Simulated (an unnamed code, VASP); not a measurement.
## One calculation of SiSeS, two programs

```
CELL_PARAMETERS angstrom
3.39240 0.00000 0.00000
-1.69620 2.93790 0.00000
0.00000 0.00000 29.17166
ATOMIC_POSITIONS crystal
Si 0.00000 0.00000 0.31020
S 0.33333 0.66667 0.35447
Se 0.66667 0.33333 0.26089
```

Alike in both runs: task single point; functional r2SCAN; k mesh 6 × 6 × 1; no spin polarisation.

```csv
,VASP,unnamed code
version,VASP 6.6.1,unnamed code
potentials or method,"VASP PAW PBE potentials, release 64 (Si, S, Se)","plane waves, PAW"
plane-wave cutoff (eV),520,500
occupations,"gaussian, width 0.01 eV",fixed
valence electrons in the cell,16,26
```

```tsv
	VASP	unnamed code	unnamed code less VASP
gap on the k mesh at the Fermi level (eV)	1.11	1.11	0.000
```

The two sets of potentials don't hold the same shells in valence.

Caveats: the PAW data sets were made with another functional, which shifts forces and pressure a little (VASP). r2SCAN opens gaps a little over a GGA but as a rule still falls short of measured ones.

Time and hardware:

- unnamed code: 28 s of wall time on 2 threads of an AMD EPYC 7R13 (Zen 3), started by `dft run input.yaml --threads 2 --pin off --max-ram 20275MiB --backend cpu --events-out ev --progress --plain --runs-dir out`.

Each time is that of a single run on a host shared with other jobs, which can slow it. A run may also have computed things that aren't shown. The unnamed code was a development build. These times show the scale of the cost.
